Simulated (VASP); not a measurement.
# LaTiO3 (Pm-3m) in VASP: single point with r2SCAN

Aim: the single point of LaTiO3 with r2SCAN.

All numbers are computed with VASP 6.6.1; they aren't measurements. Logs are shortened: lines on timing, memory, paths and dates and some standing lists are left out, and cuts for length are marked.

## (1) The cell of the first run

Symmetry: Pm-3m, No. 221, cubic system. The conventional cell has a = 4.098 Å, b = 4.098 Å, c = 4.098 Å, α = 90.00°, β = 90.00°, γ = 90.00°. Ti (site symmetry m-3m) has 6 O at 2.05 Å within 2.7 Å. O (site symmetry 4/mmm) has 2 Ti at 2.05 Å within 2.7 Å. Within 3.8 Å of La (site symmetry m-3m) lie 12 O at 2.90 Å and 8 Ti at 3.55 Å.

## (2) Single point, r2SCAN, collinear spin, ferromagnetic start

POSCAR reads:

```
LaTiO3
1.0
    4.0983784000      0.0000000000      0.0000000000
    0.0000000000      4.0983784000      0.0000000000
    0.0000000000      0.0000000000      4.0983784000
Ti O La
1 3 1
Direct
    0.0000000000      0.0000000000      0.0000000000
    0.5000000000      0.0000000000      0.0000000000
    0.0000000000      0.5000000000      0.0000000000
    0.0000000000      0.0000000000      0.5000000000
    0.5000000000      0.5000000000      0.5000000000
```

INCAR.step1 reads:

```
SYSTEM = LaTiO3
ALGO = Normal
EDIFF = 1E-4
ENCUT = 520
GGA = PE
ISMEAR = -1
ISPIN = 2
LASPH = .True.
LCHARG = .False.
LMAXMIX = 6
LREAL = .False.
LWAVE = .True.
MAGMOM = 0.6 0 0 0 0
NBANDS = 32
NELM = 150
PREC = Accurate
SIGMA = 0.0195
```

INCAR.step2 reads:

```
SYSTEM = LaTiO3
ALGO = Normal
EDIFF = 1E-6
ENCUT = 520
ISIF = 2
ISMEAR = -1
ISPIN = 2
ISTART = 1
LASPH = .True.
LCHARG = .False.
LMAXMIX = 6
LMIXTAU = .True.
LORBIT = 11
LREAL = .False.
LWAVE = .False.
MAGMOM = 0.6 0 0 0 0
METAGGA = R2SCAN
NBANDS = 32
NELM = 150
PREC = Accurate
SIGMA = 0.0195
```

KPOINTS reads:

```
k-points
0
Gamma
  5 5 5
  0 0 0
```

Potentials or basis: VASP PAW PBE potentials, release 64 (Ti_sv, O, La).

Started as:

```console
> cat potpaw_PBE.64/Ti_sv/POTCAR potpaw_PBE.64/O/POTCAR potpaw_PBE.64/La/POTCAR > POTCAR
> cp INCAR.step1 INCAR
> mpirun -np 1 vasp_std > vasp.out
> cp INCAR.step2 INCAR
> mpirun -np 1 vasp_std > vasp.out
```

OUTCAR:

```text
SYSTEM = LaTiO3
   EDIFF = 1E-6
   ENCUT = 520
   ISIF = 2
   ISMEAR = -1
   ISPIN = 2
   ISTART = 1
   LASPH = .True.
   LORBIT = 11
   LREAL = .False.
   METAGGA = R2SCAN
   NELM = 150
   PREC = Accurate

 ion  position               nearest neighbor table
   1  0.000  0.000  0.000-   2 2.05   3 2.05   4 2.05   4 2.05   3 2.05   2 2.05
   2  0.500  0.000  0.000-   1 2.05   1 2.05
   3  0.000  0.500  0.000-   1 2.05   1 2.05
   4  0.000  0.000  0.500-   1 2.05   1 2.05
   5  0.500  0.500  0.500-

  LATTYP: Found a simple cubic cell.
 ALAT       =     4.0983784000

  Lattice vectors:

 A1 = (   4.0983784000,   0.0000000000,   0.0000000000)
 A2 = (   0.0000000000,   4.0983784000,   0.0000000000)
 A3 = (   0.0000000000,   0.0000000000,   4.0983784000)

Analysis of symmetry for initial positions (statically):
=====================================================================
 Subroutine PRICEL returns:
 Original cell was already a primitive cell.

 Routine SETGRP: Setting up the symmetry group for a
 simple cubic supercell.

 Subroutine GETGRP returns: Found 48 space group operations
 (whereof 48 operations were pure point group operations)
 out of a pool of 48 trial point group operations.

The static configuration has the point symmetry O_h .

Analysis of symmetry for dynamics (positions and initial velocities):
=====================================================================
 Subroutine PRICEL returns:
 Original cell was already a primitive cell.

 Routine SETGRP: Setting up the symmetry group for a
 simple cubic supercell.

 Subroutine GETGRP returns: Found 48 space group operations
 (whereof 48 operations were pure point group operations)
 out of a pool of 48 trial point group operations.

The dynamic configuration has the point symmetry O_h .

Analysis of structural, dynamic, and magnetic symmetry:
=====================================================================
 Subroutine PRICEL returns:
 Original cell was already a primitive cell.

 Routine SETGRP: Setting up the symmetry group for a
 simple cubic supercell.

 Subroutine GETGRP returns: Found 48 space group operations
 (whereof 48 operations were pure point group operations)
 out of a pool of 48 trial point group operations.
[... 117 lines left out ...]
   METAGGA = R2SCAN    functional components
   LHFCALC =     F    Hartree Fock is set to
   AEXX    =    0.0000 exact exchange contribution
   IVDW    =     0    specifies the selected vdW correction
   LEPSILON=     F    determine dielectric tensor
   LRPA    =     F    only Hartree local field effects (RPA)
 spin polarized calculation
  energy-cutoff  :      520.00
  volume of cell :       68.84
 maximum number of plane-waves:      1863
   NGX = 15   NGY = 15   NGZ = 15

 number of electron      40.9999996 magnetization       0.8413108

 Free energy of the ion-electron system (eV)
  ---------------------------------------------------
  ext. energy  EPLUGINS =         0.00000000
  ---------------------------------------------------
  free energy    TOTEN  =       -77.63815359 eV

  energy without entropy =      -77.63539217  energy(sigma->0) =      -77.63677288

 E-fermi :   9.3246     XC(G=0): -11.6203

 val. band max:        9.2882081993   @ k =   0.2000   0.0000   0.0000
 cond. band min:       9.3493682302   @ k =   0.4000   0.0000   0.0000
 fundamental gap:      0.0611600309
 Fermi energy:         9.3246077266

 spin component 1

 k-point     1 :       0.0000    0.0000    0.0000
  band No.  band energies     occupation
      1     -51.8194      1.00000
      2     -27.0413      1.00000
      3     -27.0413      1.00000
      4     -27.0413      1.00000
      5     -26.3866      1.00000
      6     -12.0299      1.00000
[... 339 lines left out ...]
     31      11.3179      0.00000
     32      11.3417      0.00000
 Fermi energy:         9.3246077266

 spin component 2

 k-point     1 :       0.0000    0.0000    0.0000
  band No.  band energies     occupation
      1     -51.0057      1.00000
      2     -26.3319      1.00000
      3     -26.2326      1.00000
      4     -26.2326      1.00000
      5     -26.2326      1.00000
      6     -12.0335      1.00000
[... 339 lines left out ...]
     31      11.7418      0.00000
     32      11.7418      0.00000

------------------------ aborting loop because EDIFF is reached ----------------------------------------

  FORCE on cell =-STRESS in cart. coord.  units (eV):
  Direction    XX          YY          ZZ          XY          YZ          ZX
  --------------------------------------------------------------------------------------
  -------------------------------------------------------------------------------------
  Total       -7.6253699     -7.6253699     -7.6253699      0.0000000     -0.0000000      0.0000000
  in kB     -177.4742440   -177.4742440   -177.4742440      0.0000000     -0.0000000      0.0000000
  external PRESSURE =    -177.4742440 kB  Pullay stress =       0.0000000 kB

 VOLUME and BASIS-vectors are now :
 -----------------------------------------------------------------------------
  energy-cutoff  :      520.00
  volume of cell :       68.84
      direct lattice vectors                 reciprocal lattice vectors
     4.098378400  0.000000000  0.000000000     0.243998944  0.000000000  0.000000000
     0.000000000  4.098378400  0.000000000     0.000000000  0.243998944  0.000000000
     0.000000000  0.000000000  4.098378400     0.000000000  0.000000000  0.243998944

 POSITION                                       TOTAL-FORCE (eV/Angst)
 -----------------------------------------------------------------------------------
      0.00000      0.00000      0.00000         0.000000      0.000000      0.000000
      2.04919      0.00000      0.00000         0.000000      0.000000      0.000000
      0.00000      2.04919      0.00000         0.000000      0.000000      0.000000
      0.00000      0.00000      2.04919         0.000000      0.000000      0.000000
      2.04919      2.04919      2.04919         0.000000      0.000000      0.000000
 -----------------------------------------------------------------------------------
    total drift:                               -0.000000     -0.000000     -0.000000

  FREE ENERGIE OF THE ION-ELECTRON SYSTEM (eV)
  ---------------------------------------------------
  free  energy   TOTEN  =       -77.6381535914 eV

  energy  without entropy=      -77.6353921708  energy(sigma->0) =      -77.63677288

 total charge

# of ion       s       p       d       f       tot
--------------------------------------------------
    1        2.174   6.209   1.767   0.000  10.150
    2        1.561   3.460   0.000   0.000   5.022
    3        1.561   3.460   0.000   0.000   5.022
    4        1.561   3.460   0.000   0.000   5.022
    5        1.970   5.696   0.402   0.195   8.263
--------------------------------------------------
tot          8.828  22.286   2.169   0.195  33.478

 magnetization (x)

# of ion       s       p       d       f       tot
--------------------------------------------------
    1        0.006   0.005   0.606   0.000   0.618
    2       -0.000  -0.015   0.000   0.000  -0.015
    3       -0.000  -0.015   0.000   0.000  -0.015
    4       -0.000  -0.015   0.000   0.000  -0.015
    5       -0.002  -0.001   0.048   0.072   0.116
--------------------------------------------------
tot          0.003  -0.042   0.654   0.072   0.688
```

OUTCAR.step1:

```text
SYSTEM = LaTiO3
   EDIFF = 1E-4
   ENCUT = 520
   GGA = PE
   ISMEAR = -1
   ISPIN = 2
[... 934 lines left out ...]
      0.00000      2.04919      0.00000         0.000000      0.000000      0.000000
      0.00000      0.00000      2.04919         0.000000      0.000000      0.000000
      2.04919      2.04919      2.04919         0.000000      0.000000      0.000000
 -----------------------------------------------------------------------------------
    total drift:                                0.000000     -0.000000      0.000000

  FREE ENERGIE OF THE ION-ELECTRON SYSTEM (eV)
  ---------------------------------------------------
  free  energy   TOTEN  =       -43.1689912811 eV

  energy  without entropy=      -43.1672633251  energy(sigma->0) =      -43.16812730
```

Run time: 4.6 min. Hardware: 1 thread of Intel Xeon 6975P-C, shared host; peak memory 0.24 GiB.

What came out:

```
Free energy                                           : -77.6382 eV
Pressure                                              : -17.7 GPa
Net moment                                            : 0.84 μB per cell
Site moments                                          : Ti +0.62; O -0.01; La +0.12 μB
Valence electrons inside the program's atomic spheres : Ti 10.15; O 5.02; La 8.26
```

Caveat: the PAW data sets were made with another functional, which shifts forces and pressure a little; spin-orbit coupling is left out, which moves the levels of the heavy elements; semilocal functionals often make such compounds metallic where correlation or magnetic order opens a gap, which also shifts bond lengths.
